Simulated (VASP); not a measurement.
# From an unnamed-code input to VASP: KH (distorted wurtzite)

Unnamed-code input

```yaml
crystal:
  lattice:
    - [4.6977, 0.1514, -0.0394]
    - [-2.2177, 3.9875, 0.081]
    - [-0.0468, 0.0841, 5.7327]
  atoms:
    - { symbol: K, position: [0.3146, 0.6513, 0.9313] }
    - { symbol: K, position: [0.6552, 0.3107, 0.4512] }
    - { symbol: H, position: [0.3137, 0.6812, 0.441] }
    - { symbol: H, position: [0.6235, 0.3049, 0.9556] }
kpoints:
  mp_grid: { grid: [6, 6, 4] }
hamiltonian:
  xc: pbesol
scf:
  occupations: { method: fermi_dirac, width: 0.02 }
  n_extra_bands: 5
output:
  forces: true
  stress: true
  eigenvalues: true
```

Task: Translate this input to VASP.

Result: 

INCAR

```
EDIFF = 1E-7
LCHARG = .FALSE.
NSW = 0
ENCUT = 520
LASPH = .TRUE.
LWAVE = .FALSE.
LREAL = .FALSE.
ISIF = 2
ISMEAR = -1
NELM = 120
NBANDS = 18
SIGMA = 0.02
IBRION = -1
GGA = PS
PREC = Accurate
```

KPOINTS

```
KPOINTS created by Atomic Simulation Environment
0
Gamma
6 6 4
0 0 0
```

POSCAR

```
K  H
 1.0000000000000000
     4.6977000000000002    0.1514000000000000   -0.0394000000000000
    -2.2176999999999998    3.9874999999999998    0.0810000000000000
    -0.0468000000000000    0.0841000000000000    5.7327000000000004
 K   H
   2   2
Cartesian
 -0.0100764299999998  2.7230115200000000  5.3792235700000006
  2.3677774899999999  1.3760594499999999  2.5859460599999999
 -0.0576675500000000  2.8008672799999998  2.5709381200000001
  2.2081171400000006  1.3905526099999999  5.4782991200000000
```

VASP ran with the recommended PBE PAW datasets (20 valence electrons in the cell). Other inputs would serve too.

```
                                           unnamed       VASP
gap between bands v and c on the k mesh    3.22 eV    3.22 eV
         least direct gap on the k mesh    3.32 eV    3.32 eV
                               pressure   -0.3 GPa   -0.3 GPa
                          largest force  0.22 eV/Å  0.22 eV/Å
```

Each program uses its own PAW datasets. VASP's cell holds 20 valence electrons and the unnamed code's 20. The unnamed code's stress includes a Pulay correction; VASP's doesn't.

Time and hardware: the PBEsol single point behind this (4 atoms in its input) took 1.9 min of wall time on one MPI rank of Intel Xeon Platinum 8488C. Command: `mpirun -np 1 vasp_std`. The host was shared, so the time is rough.
